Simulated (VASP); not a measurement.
# LaAs (F-43m) in VASP: a series of runs

Aim: see how the results for LaAs move with the level of theory and the settings. Levels: PBEsol, r2SCAN, LDA, PBE-based screened hybrid with 100 % exact exchange. Tasks: single point.

All numbers are computed with VASP 6.6.1; they aren't measurements. Logs are shortened: lines on timing, memory, paths and dates and some standing lists are left out, and cuts for length are marked.

## (1) The cell of the first run

Symmetry: F-43m, No. 216, cubic system. Conventional cell: a = 6.800 Å, b = 6.800 Å, c = 6.800 Å, α = 90.00°, β = 90.00°, γ = 90.00°. La (site symmetry -43m) has 4 As at 2.94 Å within 3.9 Å. Within 3.9 Å of As (site symmetry -43m) lie 4 La at 2.94 Å.

## (2) Single point, PBEsol

INCAR

```
PREC = Accurate
ENCUT = 500
EDIFF = 1E-6
ISMEAR = 0
SIGMA = 0.01
LREAL = False
LASPH = True
NELM = 200
ALGO = Normal
ISIF = 2
LWAVE = False
LCHARG = True
GGA = PS
LELF = True
LVHAR = True
NBANDS = 15
GGA_COMPAT = False
LMAXMIX = 6
```

KPOINTS

```
regular mesh
0
Gamma
  4 4 4
```

POSCAR

```
LaAs
1.0
    0.0000000000      3.4001315601      3.4001315601
    3.4001315601      0.0000000000      3.4001315601
    3.4001315601      3.4001315601      0.0000000000
La As
1 1
Direct
    0.0000000000      0.0000000000      0.0000000000
    0.2500000000      0.2500000000      0.2500000000
```

Potentials or basis: VASP PAW PBE potentials, release 64 (La, As).

Command:

```sh
$ cat potpaw_PBE.64/La/POTCAR potpaw_PBE.64/As/POTCAR > POTCAR
$ mpirun -np 1 vasp_std > vasp.out
```

OUTCAR:

```text
PREC = Accurate
   ENCUT = 500
   EDIFF = 1E-6
   ISMEAR = 0
   LREAL = False
   LASPH = True
   NELM = 200
   ISIF = 2
   GGA = PS

 ion  position               nearest neighbor table
   1  0.000  0.000  0.000-   2 2.94   2 2.94   2 2.94   2 2.94
   2  0.250  0.250  0.250-   1 2.94   1 2.94   1 2.94   1 2.94

  LATTYP: Found a face centered cubic cell.
 ALAT       =     6.8002631202

  Lattice vectors:

 A1 = (   0.0000000000,   3.4001315601,   3.4001315601)
 A2 = (   3.4001315601,   0.0000000000,   3.4001315601)
 A3 = (   3.4001315601,   3.4001315601,   0.0000000000)

Analysis of symmetry for initial positions (statically):
=====================================================================
 Subroutine PRICEL returns:
 Original cell was already a primitive cell.

 Routine SETGRP: Setting up the symmetry group for a
 face centered cubic supercell.

 Subroutine GETGRP returns: Found 24 space group operations
 (whereof 24 operations were pure point group operations)
 out of a pool of 48 trial point group operations.

The static configuration has the point symmetry T_d .

Analysis of symmetry for dynamics (positions and initial velocities):
=====================================================================
 Subroutine PRICEL returns:
 Original cell was already a primitive cell.

 Routine SETGRP: Setting up the symmetry group for a
 face centered cubic supercell.

 Subroutine GETGRP returns: Found 24 space group operations
 (whereof 24 operations were pure point group operations)
 out of a pool of 48 trial point group operations.

The dynamic configuration has the point symmetry T_d .

 Subroutine INISYM returns: Found 24 space group operations
 (whereof 24 operations are pure point group operations),
 and found     1 'primitive' translations

----------------------------------------------------------------------------------------

                                     Primitive cell

  volume of cell :      78.6171

  direct lattice vectors                    reciprocal lattice vectors
     0.000000000  3.400131560  3.400131560    -0.147053133  0.147053133  0.147053133
     3.400131560  0.000000000  3.400131560     0.147053133 -0.147053133  0.147053133
     3.400131560  3.400131560  0.000000000     0.147053133  0.147053133 -0.147053133

  length of vectors
     4.808512166  4.808512166  4.808512166     0.254703499  0.254703499  0.254703499

  position of ions in fractional coordinates (direct lattice)
     0.000000000  0.000000000  0.000000000
     0.250000000  0.250000000  0.250000000

  ion indices of the primitive-cell ions
   primitive index   ion index
                 1           1
                 2           2

----------------------------------------------------------------------------------------

 KPOINTS: regular mesh

Automatic generation of k-mesh.
 Grid dimensions read from file:
 generate k-points for:    4    4    4

 Generating k-lattice:

  Cartesian coordinates                     Fractional coordinates (reciprocal lattice)
    -0.036763283  0.036763283  0.036763283     0.250000000  0.000000000  0.000000000
     0.036763283 -0.036763283  0.036763283     0.000000000  0.250000000  0.000000000
     0.036763283  0.036763283 -0.036763283     0.000000000  0.000000000  0.250000000

  Length of vectors
     0.063675875  0.063675875  0.063675875

  Shift w.r.t. Gamma in fractional coordinates (k-lattice)
     0.000000000  0.000000000  0.000000000

 Subroutine IBZKPT returns following result:
 ===========================================

 Found      8 irreducible k-points:

 Following reciprocal coordinates:
            Coordinates               Weight
  0.000000  0.000000  0.000000      1.000000
  0.250000  0.000000  0.000000      8.000000
  0.500000  0.000000  0.000000      4.000000
  0.250000  0.250000  0.000000      6.000000
  0.500000  0.250000  0.000000     24.000000
 -0.250000  0.250000  0.000000     12.000000
  0.500000  0.500000  0.000000      3.000000
 -0.250000  0.500000  0.250000      6.000000
   k-points           NKPTS =      8   k-points in BZ     NKDIM =      8   number of bands    NBANDS=     15
   number of dos      NEDOS =    301   number of ions     NIONS =      2
   total plane-waves  NPLWV =  46656
   dimension x,y,z NGX =    36 NGY =   36 NGZ =   36
   dimension x,y,z NGXF=    72 NGYF=   72 NGZF=   72
   ions per type =               1   1
   NGX,Y,Z   is equivalent  to a cutoff of  12.45, 12.45, 12.45 a.u.
   NGXF,Y,Z  is equivalent  to a cutoff of  24.89, 24.89, 24.89 a.u.
 SYSTEM =  unknown system
   PREC   = accura    normal or accurate (medium, high low for compatibility)
   ISTART =      0    job   : 0-new  1-cont  2-samecut
   ICHARG =      2    charge: 1-file 2-atom 10-const
   ISPIN  =      1    spin polarized calculation?
   LNONCOLLINEAR =      F non collinear calculations
   LSORBIT =      F    spin-orbit coupling
   LASPH  =      T    aspherical Exc in radial PAW
   ENCUT  =  500.0 eV  36.75 Ry    6.06 a.u.   8.77  8.77  8.77*2*pi/ulx,y,z
   NELM   =    200;   NELMIN=  2; NELMDL= -5     # of ELM steps
   EDIFF  = 0.1E-05   stopping-criterion for ELM
   LREAL  =      F    real-space projection
   EDIFFG = 0.1E-04   stopping-criterion for IOM
   NSW    =      0    number of steps for IOM
   IBRION =     -1    ionic relax: 0-MD 1-quasi-New 2-CG
   NFREE  =      0    steps in history (QN), initial steepest desc. (CG)
   ISIF   =      2    stress and relaxation
   ISYM   =      2    0-nonsym 1-usesym 2-fastsym
   POTIM  = 0.5000    time-step for ionic-motion
   TEBEG  =    0.0;   TEEND  =   0.0 temperature during run
   PSTRESS=    0.0 pullay stress
   NELECT =      16.0000    total number of electrons
   NUPDOWN=      -1.0000    fix difference up-down
   EMIN   =  10.00;   EMAX   =-10.00  energy-range for DOS
   EFERMI =   0.00;   METHOD = LEGACY
   ISMEAR =     0;   SIGMA  =   0.01  broadening in eV -4-tet -1-fermi 0-gaus
   EFERMI_NEDOS =   21; number of points for ismear=-14 and -15
   IALGO  =     38    algorithm
   IMIX   =      4    mixing-type and parameters
     AMIX     =   0.40;   BMIX     =  1.00
     AMIX_MAG =   1.60;   BMIX_MAG =  1.00
  volume/ion in A,a.u.               =      39.31       265.27
  Fermi-wavevector in a.u.,A,eV,Ry     =   0.962962  1.819734 12.616623  0.927296
  Thomas-Fermi vector in A             =   2.092466
   LORBIT       =      0    0 simple, 1 ext, 2 COOP (PROOUT), +10 PAW based schemes
   GGA     = PS    functional components
   LHFCALC =     F    Hartree Fock is set to
   AEXX    =    0.0000 exact exchange contribution
   IVDW    =     0    specifies the selected vdW correction
   LEPSILON=     F    determine dielectric tensor
   LRPA    =     F    only Hartree local field effects (RPA)
 non-spin polarized calculation
 Gauss-broadening in eV      SIGMA  =   0.01
  energy-cutoff  :      500.00
  volume of cell :       78.62
 maximum number of plane-waves:      2012
   NGX = 17   NGY = 17   NGZ = 17

 number of electron      15.9999998 magnetization

 Free energy of the ion-electron system (eV)
  ---------------------------------------------------
  ext. energy  EPLUGINS =         0.00000000
  ---------------------------------------------------
  free energy    TOTEN  =       -12.38360269 eV

  energy without entropy =      -12.38360269  energy(sigma->0) =      -12.38360269

 E-fermi :   3.1608     XC(G=0):  -8.2693

 val. band max:        3.1083279619   @ k =  -0.2500   0.5000   0.2500
 cond. band min:       4.4688544323   @ k =  -0.2500   0.5000   0.2500
 fundamental gap:      1.3605264705
 Fermi energy:         3.1607694052

 k-point     1 :       0.0000    0.0000    0.0000
  band No.  band energies     occupation
      1     -28.9806      2.00000
      2     -12.6303      2.00000
      3     -12.6303      2.00000
      4     -12.6303      2.00000
      5      -5.9127      2.00000
      6       1.9445      2.00000
      7       1.9445      2.00000
      8       1.9445      2.00000
      9       4.5853      0.00000
     10       5.7599      0.00000
     11       5.7599      0.00000
     12       5.7599      0.00000
     13       5.9162      0.00000
     14       5.9162      0.00000
     15       5.9163      0.00000

 k-point     2 :       0.2500    0.0000    0.0000
  band No.  band energies     occupation
      1     -28.9750      2.00000
      2     -12.7649      2.00000
      3     -12.6455      2.00000
      4     -12.6455      2.00000
      5      -5.6548      2.00000
      6       1.6858      2.00000
      7       2.1497      2.00000
      8       2.1497      2.00000
      9       5.3090      0.00000
     10       5.5797      0.00000
     11       5.5797      0.00000
     12       5.7286      0.00000
     13       5.8635      0.00000
     14       5.8635      0.00000
     15       5.9193      0.00000

 k-point     3 :       0.5000    0.0000    0.0000
  band No.  band energies     occupation
      1     -28.9693      2.00000
      2     -12.8914      2.00000
      3     -12.6607      2.00000
      4     -12.6607      2.00000
      5      -5.4235      2.00000
      6       1.8981      2.00000
      7       2.3146      2.00000
      8       2.3146      2.00000
      9       5.4195      0.00000
     10       5.6170      0.00000
     11       5.6350      0.00000
     12       5.6350      0.00000
     13       5.8743      0.00000
     14       5.8743      0.00000
     15       5.9223      0.00000

 k-point     4 :       0.2500    0.2500    0.0000
  band No.  band energies     occupation
      1     -28.9731      2.00000
      2     -12.7743      2.00000
      3     -12.6678      2.00000
      4     -12.6678      2.00000
      5      -5.5673      2.00000
      6       1.3776      2.00000
      7       2.4104      2.00000
      8       2.4104      2.00000
      9       4.8398      0.00000
     10       5.5137      0.00000
     11       5.7489      0.00000
     12       5.8072      0.00000
     13       5.8072      0.00000
     14       5.9336      0.00000
     15       5.9481      0.00000

 k-point     5 :       0.5000    0.2500    0.0000
  band No.  band energies     occupation
      1     -28.9675      2.00000
      2     -12.8704      2.00000
      3     -12.7137      2.00000
      4     -12.6829      2.00000
      5      -5.3307      2.00000
      6       1.6171      2.00000
      7       2.5225      2.00000
      8       2.6703      2.00000
      9       4.8364      0.00000
     10       5.5862      0.00000
     11       5.6739      0.00000
     12       5.7652      0.00000
     13       5.8352      0.00000
     14       5.8966      0.00000
     15       5.9618      0.00000

 k-point     6 :      -0.2500    0.2500    0.0000
  band No.  band energies     occupation
      1     -28.9693      2.00000
      2     -12.8391      2.00000
      3     -12.7159      2.00000
      4     -12.6608      2.00000
      5      -5.4090      2.00000
      6       1.8798      2.00000
      7       2.1732      2.00000
      8       2.4145      2.00000
      9       5.2733      0.00000
     10       5.4130      0.00000
     11       5.6669      0.00000
     12       5.7472      0.00000
     13       5.8582      0.00000
     14       5.8705      0.00000
     15       5.9772      0.00000

 k-point     7 :       0.5000    0.5000    0.0000
  band No.  band energies     occupation
      1     -28.9656      2.00000
      2     -12.9063      2.00000
      3     -12.7050      2.00000
      4     -12.7050      2.00000
      5      -5.2547      2.00000
      6       1.2101      2.00000
      7       3.0874      2.00000
      8       3.0874      2.00000
      9       4.5463      0.00000
     10       5.5681      0.00000
     11       5.7131      0.00000
     12       5.7879      0.00000
     13       5.7879      0.00000
     14       5.9314      0.00000
     15       5.9805      0.00000

 k-point     8 :      -0.2500    0.5000    0.2500
  band No.  band energies     occupation
      1     -28.9656      2.00000
      2     -12.8728      2.00000
      3     -12.7407      2.00000
      4     -12.7062      2.00000
      5      -5.2489      2.00000
      6       1.9521      2.00000
      7       2.1132      2.00000
      8       3.1083      2.00000
      9       4.4689      0.00000
     10       5.5472      0.00000
     11       5.6849      0.00000
     12       5.7628      0.00000
     13       5.8280      0.00000
     14       5.8975      0.00000
     15       5.9969      0.00000

------------------------ aborting loop because EDIFF is reached ----------------------------------------

  FORCE on cell =-STRESS in cart. coord.  units (eV):
  Direction    XX          YY          ZZ          XY          YZ          ZX
  --------------------------------------------------------------------------------------
  -------------------------------------------------------------------------------------
  Total       -0.7575316     -0.7575316     -0.7575316     -0.0000000     -0.0000000      0.0000000
  in kB      -15.4381110    -15.4381110    -15.4381110     -0.0000000     -0.0000000      0.0000000
  external PRESSURE =     -15.4381110 kB  Pullay stress =       0.0000000 kB

 VOLUME and BASIS-vectors are now :
 -----------------------------------------------------------------------------
  energy-cutoff  :      500.00
  volume of cell :       78.62
      direct lattice vectors                 reciprocal lattice vectors
     0.000000000  3.400131560  3.400131560    -0.147053133  0.147053133  0.147053133
     3.400131560  0.000000000  3.400131560     0.147053133 -0.147053133  0.147053133
     3.400131560  3.400131560  0.000000000     0.147053133  0.147053133 -0.147053133

 POSITION                                       TOTAL-FORCE (eV/Angst)
 -----------------------------------------------------------------------------------
      0.00000      0.00000      0.00000         0.000000      0.000000      0.000000
      1.70007      1.70007      1.70007        -0.000000     -0.000000     -0.000000
 -----------------------------------------------------------------------------------
    total drift:                                0.000000      0.000000      0.000000

  FREE ENERGIE OF THE ION-ELECTRON SYSTEM (eV)
  ---------------------------------------------------
  free  energy   TOTEN  =       -12.3836026884 eV

  energy  without entropy=      -12.3836026884  energy(sigma->0) =      -12.38360269
```

Run time: 13 s. Hardware: 1 thread of Intel Xeon 8481C, shared host; peak memory 0.21 GiB.

What came out:

```yaml
Free_energy: -12.3836 eV
Pressure: -1.5 GPa
Band_gap_on_the_k_mesh: 1.36 eV
```

Levels at points of the mesh, in eV from the valence-band top:
| k point | band 6 | band 7 | band 8 | band 9 | band 10 | band 11 |
| --- | --- | --- | --- | --- | --- | --- |
| (0.00, 0.00, 0.00) | -1.16 | -1.16 | -1.16 | 1.48 | 2.65 | 2.65 |
| (0.50, 0.00, 0.00) | -1.21 | -0.79 | -0.79 | 2.31 | 2.51 | 2.53 |
| (0.50, 0.50, 0.00) | -1.90 | -0.02 | -0.02 | 1.44 | 2.46 | 2.60 |

Caveat: the structure was generated, so it needn't be the stable form of LaAs; the PAW data sets were made with another functional, which shifts forces and pressure a little; spin-orbit coupling is left out, which moves the levels of the heavy elements.

## (3) Single point, r2SCAN

POSCAR is that of step 2.

INCAR.step1

```
SYSTEM = LaAs
PREC = Accurate
ENCUT = 550
ISMEAR = 1
SIGMA = 0.001
LREAL = .False.
LASPH = .True.
NELM = 200
NBANDS = 15
GGA = PE
ALGO = Normal
EDIFF = 1E-5
LWAVE = .True.
LCHARG = .False.
GGA_COMPAT = .False.
LMAXMIX = 6
```

INCAR.step2

```
SYSTEM = LaAs
PREC = Accurate
ENCUT = 550
EDIFF = 1E-6
ISMEAR = 1
SIGMA = 0.001
LREAL = .False.
LASPH = .True.
NELM = 200
ALGO = Normal
ISIF = 2
LWAVE = .False.
LCHARG = .True.
METAGGA = R2SCAN
LMIXTAU = .True.
LELF = .True.
LVHAR = .True.
NBANDS = 15
ISTART = 1
GGA_COMPAT = .False.
LMAXMIX = 6
```

KPOINTS

```
Automatic mesh
0
Gamma
  4 4 4
  0 0 0
```

Potentials or basis: VASP PAW PBE potentials, release 64 (La, As).

Command:

```sh
$ cat potpaw_PBE.64/La/POTCAR potpaw_PBE.64/As/POTCAR > POTCAR
$ cp INCAR.step1 INCAR
$ mpirun -np 1 vasp_std > vasp.out
$ cp INCAR.step2 INCAR
$ mpirun -np 1 vasp_std > vasp.out
```

Run time: 84 s. Hardware: 1 thread of Intel Xeon 8481C, shared host; peak memory 0.27 GiB.

The run converged. Its results:

```
Free energy            : -47.1222 eV
Pressure               : -0.1 GPa
Band gap on the k mesh : 1.68 eV
```

Levels at points of the mesh, in eV from the valence-band top:
| k point | band 6 | band 7 | band 8 | band 9 | band 10 | band 11 |
| --- | --- | --- | --- | --- | --- | --- |
| (0.00, 0.00, 0.00) | -1.19 | -1.19 | -1.19 | 1.98 | 3.12 | 3.12 |
| (0.50, 0.00, 0.00) | -1.16 | -0.79 | -0.79 | 2.73 | 2.98 | 2.98 |
| (0.50, 0.50, 0.00) | -1.86 | -0.02 | -0.02 | 1.77 | 2.91 | 3.07 |

Caveat: the structure was generated, so it needn't be the stable form of LaAs; the PAW data sets were made with another functional, which shifts forces and pressure a little; spin-orbit coupling is left out, which moves the levels of the heavy elements.

(Part 1 of 2 ends here.)
